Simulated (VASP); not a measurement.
Consider the following.

```xyz
2
Lattice="1.8284 -3.1669 0.0000 1.8284 3.1669 0.0000 0.0000 0.0000 5.6438" Properties=species:S:1:pos:R:3 pbc="T T T"
Y      1.8284     1.0556     1.4110
Y      1.8784    -1.0556     4.2329
```

The numbers are results of PBE GGA, VASP's PBE PAW potentials (set 64) (plane waves; VASP 6.6.1), not measurements. Run with 480 eV cut-off, 10×10×6 Γ-centred mesh, first-order Methfessel-Paxton smearing of 0.10 eV, potentials Y_sv.

Problem. Give the force on each atom (eV/Å).

Solution. 
```csv
atom,Fx,Fy,Fz
Y1,0.072,-0.004,0.000
Y2,-0.072,0.004,0.000
```

Problem. Give the stress tensor in GPa (positive for a compressed cell).

Solution. 
```
 0.02  -0.19   0.00
-0.19   0.00   0.00
 0.00   0.00   0.04
```
The pressure is its mean diagonal, 0.02 GPa.

The compound is Y in the hcp structure. This cell was strained or had an atom moved on purpose.
